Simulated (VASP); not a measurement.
Level of theory: PBE GGA with D3 dispersion (Becke-Johnson damping), VASP's PBE PAW potentials (set 64) (plane waves; VASP).

Input for VASP

**INCAR**
```
# general
SYSTEM  = TiS2 monolayer
PREC    = Normal
ENCUT   = 400
LREAL   = F
LASPH   = T

# electronic loop
EDIFF   = 1E-6
NELM    = 100
NELMIN  = 4
ALGO    = Normal
LMAXMIX = 4

# smearing
ISMEAR  = 1
SIGMA   = 0.1

# functional
GGA     = PE
IVDW    = 12

# output
LWAVE   = F
LCHARG  = F
LORBIT  = 11
LVHAR   = T
```

**POSCAR**
```
TiS2 monolayer
1
    3.3720750163     0.0000000000    -0.0000000000
   -1.6860375081     2.9203030351    -0.0000000000
   -0.0000000000    -0.0000000000    18.0307774780
S Ti
2 1
Direct
  0.6666670000   0.3333330000   0.4206258959
  0.3333330000   0.6666670000   0.5793741041
  0.0000000000   0.0000000000   0.5000000000
```

KPOINTS:
```
kpoints
0
Gamma
  18 18 1
0 0 0
```

POTCAR, in this order: S Ti_sv (PBE.64 set). Program: vasp_std. Read from the step before: WAVECAR.

Output of the run:

### OSZICAR
```
       N       E                     dE             d eps       ncg     rms          rms(c)
DAV:   1    -0.199412785997E+02   -0.19941E+02   -0.73793E-03  1192   0.131E+00    0.939E-02
DAV:   2    -0.199413235465E+02   -0.44947E-04   -0.55390E-03  1560   0.533E-01    0.113E-01
DAV:   3    -0.199410988333E+02    0.22471E-03   -0.15871E-03  1536   0.296E-01    0.100E-02
DAV:   4    -0.199411019463E+02   -0.31130E-05   -0.18185E-05  1320   0.333E-02    0.229E-03
DAV:   5    -0.199411021848E+02   -0.23849E-06   -0.63245E-07   776   0.558E-03
   1 F= -.20773974E+02 E0= -.20774085E+02  d E =0.330199E-03
```

**OUTCAR**
```
------------------------ aborting loop because EDIFF is reached ----------------------------------------
 Edisp (eV)   -0.83287
  FORCE on cell =-STRESS in cart. coord.  units (eV):
  Direction    XX          YY          ZZ          XY          YZ          ZX
  --------------------------------------------------------------------------------------
  Total      -0.09052    -0.09052    -0.12449    -0.00000     0.00000     0.00000
  in kB      -0.81679    -0.81679    -1.12333    -0.00000     0.00000     0.00000
  external pressure =       -0.92 kB  Pullay stress =        0.00 kB
  volume of cell :      177.56
      direct lattice vectors                 reciprocal lattice vectors
     3.372075016  0.000000000  0.000000000     0.296553308  0.171215108  0.000000000
    -1.686037508  2.920303035  0.000000000     0.000000000  0.342430216  0.000000000
     0.000000000  0.000000000 18.030777478     0.000000000  0.000000000  0.055460725
  FREE ENERGIE OF THE ION-ELECTRON SYSTEM (eV)
  ---------------------------------------------------
  free  energy   TOTEN  =       -20.7739744777 eV

  energy  without entropy=      -20.7743046770  energy(sigma->0) =      -20.77408454

 total charge

# of ion       s       p       d       tot
------------------------------------------
    1        1.356   2.379   0.000   3.735
    2        1.356   2.379   0.000   3.735
    3        2.190   6.200   1.807  10.196
--------------------------------------------------
tot          4.902  10.958   1.807  17.667
```
(Selected blocks of OUTCAR.)

The cell is a sheet with vacuum, built from TiS2 (1T layered).
